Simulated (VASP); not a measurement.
# PrScO (Pm) in VASP: relaxation of cell and atoms with PBE

Aim: the relaxation of cell and atoms of PrScO with PBE.

All numbers are computed with VASP 6.6.1; they aren't measurements. Logs are shortened: lines on timing, memory, paths and dates and some standing lists are left out, and cuts for length are marked.

## Step 1: The cell of the first run

Symmetry: Pm, No. 6, monoclinic system. Conventional cell: a = 2.766 Å, b = 4.790 Å, c = 4.648 Å, α = 90.00°, β = 102.02°, γ = 90.00°. Within 3.2 Å of Pr (site symmetry m) lie 2 O at 2.45 Å and 4 Sc at 2.70 to 2.93 Å and 2 Pr at 2.77 Å. Sc (site symmetry m) has 2 O at 1.65 to 1.76 Å within 2.2 Å. Within 2.2 Å of O (site symmetry m) lie 2 Sc at 1.65 to 1.76 Å.

The cell was built from a structure type or drawn by symmetry, and may not be a known phase.

## Step 2: Relaxation of cell and atoms, PBE

The input, INCAR:

```
SYSTEM = PrScO
PREC = Accurate
ENCUT = 600
EDIFF = 1E-7
ISMEAR = 0
SIGMA = 0.2
LREAL = .False.
LASPH = .True.
NELM = 200
ALGO = Normal
ISIF = 3
LWAVE = .False.
LCHARG = .False.
GGA = PE
IBRION = 2
NSW = 36
EDIFFG = -0.08
GGA_COMPAT = .False.
NELMIN = 4
LMAXMIX = 6
```

The input, KPOINTS:

```
regular mesh
0
Gamma
  7 4 4
  0 0 0
```

The input, POSCAR:

```
PrScO
1.0
    2.7656824800      0.0000000000      0.0000000000
    0.0000000000      4.7899428400      0.0000000000
   -0.9680158600      0.0000000000      4.5461914700
Pr Sc O
1 1 1
Direct
    0.5673878300      0.0000000000      0.4224735100
    0.9477583700      0.5000000000      0.3148437900
    0.5490109400      0.5000000000      0.5333969800
```

Potentials or basis: VASP PAW PBE potentials, release 64 (Pr_3, Sc_sv, O), 4f in core.

On the command line:

```bash
$ cat potpaw_PBE.64/Pr_3/POTCAR potpaw_PBE.64/Sc_sv/POTCAR potpaw_PBE.64/O/POTCAR > POTCAR
$ mpirun -np 1 vasp_std > vasp.out
```

OUTCAR:

```text
SYSTEM = PrScO
   PREC = Accurate
   ENCUT = 600
   EDIFF = 1E-7
   ISMEAR = 0
   LREAL = .False.
   LASPH = .True.
   NELM = 200
   ISIF = 3
   GGA = PE
   IBRION = 2
   NSW = 36
   EDIFFG = -0.08
   NELMIN = 4

 ion  position               nearest neighbor table
   1  0.567  0.000  0.422-   3 2.45   3 2.45   2 2.70   2 2.70   2 2.93   2 2.93
   2  0.948  0.500  0.315-   3 1.65   3 1.76   1 2.70   1 2.70   1 2.93   1 2.93
   3  0.549  0.500  0.533-   2 1.65   2 1.76   1 2.45   1 2.45

  LATTYP: Found a simple monoclinic cell.
 ALAT       =     2.7656824800
 B/A-ratio  =     1.7319207373
 C/A-ratio  =     1.6806370296
 COS(beta)  =    -0.2082601736

  Lattice vectors:

 A1 = (   2.7656824800,   0.0000000000,   0.0000000000)
 A2 = (   0.0000000000,   4.7899428400,   0.0000000000)
 A3 = (  -0.9680158600,   0.0000000000,   4.5461914700)

Analysis of symmetry for initial positions (statically):
=====================================================================
 Subroutine PRICEL returns:
 Original cell was already a primitive cell.

 Routine SETGRP: Setting up the symmetry group for a
 simple monoclinic supercell.

 Subroutine GETGRP returns: Found  2 space group operations
 (whereof  2 operations were pure point group operations)
 out of a pool of  4 trial point group operations.

The static configuration has the point symmetry C_1h.

Analysis of symmetry for dynamics (positions and initial velocities):
=====================================================================
 Subroutine PRICEL returns:
 Original cell was already a primitive cell.

 Routine SETGRP: Setting up the symmetry group for a
 simple monoclinic supercell.

 Subroutine GETGRP returns: Found  2 space group operations
 (whereof  2 operations were pure point group operations)
 out of a pool of  4 trial point group operations.

The dynamic configuration has the point symmetry C_1h.

 Subroutine INISYM returns: Found  2 space group operations
 (whereof  2 operations are pure point group operations),
 and found     1 'primitive' translations

----------------------------------------------------------------------------------------

                                     Primitive cell

  volume of cell :      60.2255

  direct lattice vectors                    reciprocal lattice vectors
     2.765682480  0.000000000  0.000000000     0.361574406  0.000000000  0.076989665
     0.000000000  4.789942840  0.000000000     0.000000000  0.208770759  0.000000000
    -0.968015860  0.000000000  4.546191470     0.000000000  0.000000000  0.219964339

  length of vectors
     2.765682480  4.789942840  4.648108388     0.369680213  0.208770759  0.219964339

  position of ions in fractional coordinates (direct lattice)
     0.567387830  0.000000000  0.422473510
     0.947758370  0.500000000  0.314843790
     0.549010940  0.500000000  0.533396980

  ion indices of the primitive-cell ions
   primitive index   ion index
                 1           1
                 2           2
                 3           3

----------------------------------------------------------------------------------------

 KPOINTS: regular mesh

Automatic generation of k-mesh.
 Grid dimensions read from file:
 generate k-points for:    7    4    4

 Generating k-lattice:

  Cartesian coordinates                     Fractional coordinates (reciprocal lattice)
     0.051653487  0.000000000  0.010998524     0.142857143  0.000000000  0.000000000
     0.000000000  0.052192690  0.000000000     0.000000000  0.250000000  0.000000000
     0.000000000  0.000000000  0.054991085     0.000000000  0.000000000  0.250000000

  Length of vectors
     0.052811459  0.052192690  0.054991085

  Shift w.r.t. Gamma in fractional coordinates (k-lattice)
     0.000000000  0.000000000  0.000000000

 Subroutine IBZKPT returns following result:
 ===========================================

 Found     45 irreducible k-points:

 Following reciprocal coordinates:
            Coordinates               Weight
  0.000000  0.000000  0.000000      1.000000
  0.142857  0.000000  0.000000      2.000000
  0.285714  0.000000  0.000000      2.000000
  0.428571  0.000000  0.000000      2.000000
  0.000000  0.250000  0.000000      2.000000
  0.142857  0.250000  0.000000      4.000000
[... 16 lines left out ...]
  0.428571  0.250000  0.250000      4.000000
 -0.428571  0.250000  0.250000      4.000000
 [... further k-points ...]
   k-points           NKPTS =     45   k-points in BZ     NKDIM =     45   number of bands    NBANDS=     18
   number of dos      NEDOS =    301   number of ions     NIONS =      3
   total plane-waves  NPLWV =  38400
   dimension x,y,z NGX =    24 NGY =   40 NGZ =   40
   dimension x,y,z NGXF=    48 NGYF=   80 NGZF=   80
   ions per type =               1   1   1
   NGX,Y,Z   is equivalent  to a cutoff of  14.43, 13.88, 14.31 a.u.
   NGXF,Y,Z  is equivalent  to a cutoff of  28.85, 27.77, 28.61 a.u.
 SYSTEM =  PrScO
   PREC   = accura    normal or accurate (medium, high low for compatibility)
   ISTART =      0    job   : 0-new  1-cont  2-samecut
   ICHARG =      2    charge: 1-file 2-atom 10-const
   ISPIN  =      1    spin polarized calculation?
   LNONCOLLINEAR =      F non collinear calculations
   LSORBIT =      F    spin-orbit coupling
   LASPH  =      T    aspherical Exc in radial PAW
   ENCUT  =  600.0 eV  44.10 Ry    6.64 a.u.   5.52  9.57  9.28*2*pi/ulx,y,z
   NELM   =    200;   NELMIN=  4; NELMDL= -5     # of ELM steps
   EDIFF  = 0.1E-06   stopping-criterion for ELM
   LREAL  =      F    real-space projection
   EDIFFG = -.8E-01   stopping-criterion for IOM
   NSW    =     36    number of steps for IOM
   IBRION =      2    ionic relax: 0-MD 1-quasi-New 2-CG
   NFREE  =      1    steps in history (QN), initial steepest desc. (CG)
   ISIF   =      3    stress and relaxation
   ISYM   =      2    0-nonsym 1-usesym 2-fastsym
   POTIM  = 0.5000    time-step for ionic-motion
   TEBEG  =    0.0;   TEEND  =   0.0 temperature during run
   PSTRESS=    0.0 pullay stress
   NELECT =      28.0000    total number of electrons
   NUPDOWN=      -1.0000    fix difference up-down
   EMIN   =  10.00;   EMAX   =-10.00  energy-range for DOS
   EFERMI =   0.00;   METHOD = LEGACY
   ISMEAR =     0;   SIGMA  =   0.20  broadening in eV -4-tet -1-fermi 0-gaus
   EFERMI_NEDOS =   21; number of points for ismear=-14 and -15
   IALGO  =     38    algorithm
   IMIX   =      4    mixing-type and parameters
     AMIX     =   0.40;   BMIX     =  1.00
     AMIX_MAG =   1.60;   BMIX_MAG =  1.00
  volume/ion in A,a.u.               =      20.08       135.47
  Fermi-wavevector in a.u.,A,eV,Ry     =   1.268238  2.396622 21.883982  1.608427
  Thomas-Fermi vector in A             =   2.401343
   LORBIT       =      0    0 simple, 1 ext, 2 COOP (PROOUT), +10 PAW based schemes
   GGA     = PE    functional components
   LHFCALC =     F    Hartree Fock is set to
   AEXX    =    0.0000 exact exchange contribution
   IVDW    =     0    specifies the selected vdW correction
   LEPSILON=     F    determine dielectric tensor
   LRPA    =     F    only Hartree local field effects (RPA)
 conjugate gradient relaxation of ions
 non-spin polarized calculation
 Gauss-broadening in eV      SIGMA  =   0.20
  energy-cutoff  :      600.00
  volume of cell :       60.23
 maximum number of plane-waves:      2030
 NGX is ok and might be reduce to    24
   NGX = 11   NGY = 19   NGZ = 19

--------------------------------------- Ionic step        1  -------------------------------------------

 number of electron      28.0000003 magnetization

 Free energy of the ion-electron system (eV)
  ---------------------------------------------------
  ext. energy  EPLUGINS =         0.00000000
  ---------------------------------------------------
  free energy    TOTEN  =       -15.27703286 eV

  energy without entropy =      -15.23938772  energy(sigma->0) =      -15.25821029

------------------------ aborting loop because EDIFF is reached ----------------------------------------

  FORCE on cell =-STRESS in cart. coord.  units (eV):
  Direction    XX          YY          ZZ          XY          YZ          ZX
  --------------------------------------------------------------------------------------
  -------------------------------------------------------------------------------------
  Total       30.6591815     14.8988597      7.4718503      0.0000000      0.0000000     -3.3846023
  in kB      815.6254455    396.3539946    198.7734490      0.0000000      0.0000000    -90.0404915
  external PRESSURE =     470.2509630 kB  Pullay stress =       0.0000000 kB
[... 1106 lines left out ...]
      4     -24.4723      2.00000
      5     -24.2956      2.00000
      6     -14.9021      2.00000
[... 10 lines left out ...]
     17       5.5713      0.00000
     18       6.3300      0.00000

 [... further k-points ...]

[... ionic steps 4 to 22 ...]

--------------------------------------- Ionic step       23  -------------------------------------------

 number of electron      28.0000008 magnetization

------------------------ aborting loop because EDIFF is reached ----------------------------------------

  FORCE on cell =-STRESS in cart. coord.  units (eV):
  Direction    XX          YY          ZZ          XY          YZ          ZX
  --------------------------------------------------------------------------------------
  -------------------------------------------------------------------------------------
  Total       -0.1038123      0.1078829     -0.2204360      0.0000000      0.0000000     -0.0433152
  in kB       -2.6393156      2.7428073     -5.6043499      0.0000000      0.0000000     -1.1012431
  external PRESSURE =      -1.8336194 kB  Pullay stress =       0.0000000 kB
[... 59 lines left out ...]
  energy  without entropy=      -21.4857065296  energy(sigma->0) =      -21.50915208

--------------------------------------- Ionic step       25  -------------------------------------------

 number of electron      28.0000006 magnetization

 Free energy of the ion-electron system (eV)
  ---------------------------------------------------
  ext. energy  EPLUGINS =         0.00000000
  ---------------------------------------------------
  free energy    TOTEN  =       -21.53459244 eV

  energy without entropy =      -21.48779169  energy(sigma->0) =      -21.51119207

 E-fermi :   4.5154     XC(G=0): -10.1482

 val. band max:        4.4827396984   @ k =  -0.1429   0.2500   0.2500
 cond. band min:       4.5208934754   @ k =   0.1429   0.0000   0.2500
 fundamental gap:      0.0381537769
 Fermi energy:         4.5153906635

 k-point     1 :       0.0000    0.0000    0.0000
  band No.  band energies     occupation
      1     -45.3335      2.00000
      2     -31.7359      2.00000
      3     -23.9804      2.00000
      4     -23.9769      2.00000
      5     -23.9428      2.00000
      6     -15.1531      2.00000
[... 525 lines left out ...]
  FREE ENERGIE OF THE ION-ELECTRON SYSTEM (eV)
  ---------------------------------------------------
  free  energy   TOTEN  =       -21.5345924421 eV

  energy  without entropy=      -21.4877916935  energy(sigma->0) =      -21.51119207

 reached required accuracy - stopping structural energy minimisation
```

Run time: 10 min. Hardware: 1 thread of Intel Xeon Platinum 8488C (Sapphire Rapids), shared host; peak memory 0.25 GiB.

Results:

* Free energy: -21.5346 eV
* Relaxed volume: 20.92 Å³/atom
* Relaxed cell: a = 3.508 Å, b = 5.652 Å, c = 3.604 Å, α = 90.00°, β = 118.56°, γ = 90.00°
* Space group after relaxing (to 0.1 Å): Amm2 (No. 38)
* Energy gained by relaxing: 2085.9 meV/atom
* Ionic steps: 25
* Pressure after relaxing: 0.2 GPa
* Largest force after relaxing: 0.072 eV/Å
* Band gap on the k mesh: zero (bands 14 and 15 overlap by 0.94 eV)

Forces on the atoms (eV/Å):
```
Pr   0.001  0.000  0.013
Sc  -0.059  0.000  0.031
O    0.057  0.000 -0.044
```

Step by step:
| step | energy change (eV) | largest force (eV/Å) | pressure (GPa) | volume (Å³) |
| --- | --- | --- | --- | --- |
| 1 | 0.0000 | 11.1259 | 47.03 | 60.23 |
| 2 | -0.0822 | 1.6901 | -14.19 | 124.63 |
| 3 | -3.4348 | 2.4965 | -4.04 | 82.46 |
| 4 | -3.4787 | 2.4235 | -2.93 | 80.91 |
| 5 | -3.5186 | 2.2121 | -0.24 | 77.78 |
| 6 | -4.2759 | 1.9852 | -2.98 | 78.69 |
| 7 | -5.2384 | 0.7107 | -7.85 | 78.38 |
| 8 | -5.6943 | 1.7256 | 1.05 | 66.82 |
| 9 | -5.6942 | 1.7170 | 1.00 | 66.87 |
| 10 | -5.9829 | 1.4781 | 2.67 | 61.50 |
| 11 | -6.0061 | 1.2252 | 5.61 | 58.49 |
| 12 | -6.0151 | 1.3584 | 4.48 | 59.43 |
| 13 | -6.1116 | 0.2017 | -2.30 | 63.32 |
| 14 | -6.1218 | 0.4616 | -0.95 | 62.32 |
| 15 | -6.1759 | 0.1170 | 0.06 | 62.17 |
| 16 | -6.1961 | 0.3259 | 1.15 | 61.99 |
| 17 | -6.2356 | 0.1646 | -0.10 | 63.17 |
| 18 | -6.2395 | 0.2233 | -0.61 | 63.71 |
| 19 | -6.2395 | 0.2103 | -0.56 | 63.65 |
| 20 | -6.2455 | 0.1935 | 0.00 | 63.16 |
| 21 | -6.2481 | 0.1872 | 0.69 | 62.57 |
| 22 | -6.2523 | 0.1569 | 0.19 | 62.82 |
| 23 | -6.2533 | 0.1468 | -0.18 | 63.02 |
| 24 | -6.2556 | 0.1109 | -0.05 | 62.94 |
| 25 | -6.2576 | 0.0719 | 0.25 | 62.77 |

Final structure:
```xyz
3
Lattice="3.4972 0.0000 -0.2794 0.0000 5.6525 0.0000 -1.4650 0.0000 3.2926" Properties=species:S:1:pos:R:3 pbc="T T T"
Pr    1.2303    0.0000    1.6225
Sc    2.8977    2.8262    0.3772
O     1.2290    2.8262    1.6074
```

Levels at points of the mesh, in eV from the Fermi level:
```tsv
k point	band 10	band 11	band 12	band 13	band 14	band 15	band 16	band 17	band 18
(0.00, 0.00, 0.00)	-5.85	-5.78	-4.82	-3.26	0.56	1.44	1.73	1.93	2.10
(0.00, 0.50, 0.00)	-5.89	-5.81	-5.71	-2.32	-0.34	0.99	1.41	2.17	2.71
(0.00, 0.00, 0.50)	-5.98	-5.06	-4.81	-1.61	-1.11	0.40	1.07	1.84	2.68
(0.00, 0.50, 0.50)	-6.11	-5.79	-4.86	-1.33	-1.31	1.27	1.36	1.79	2.99
```

Caveat: the electronic state changed during the relaxation; a cell axis changed by over 15 % at a fixed basis, so the end point is rough; spin-orbit coupling is left out, which moves the levels of the heavy elements; the 4f electrons are frozen in the core, so they carry no moment and show no levels; the run has no spin polarisation; the relaxation stopped at a loose force limit of 0.08 eV/Å, so its end isn't a converged minimum.
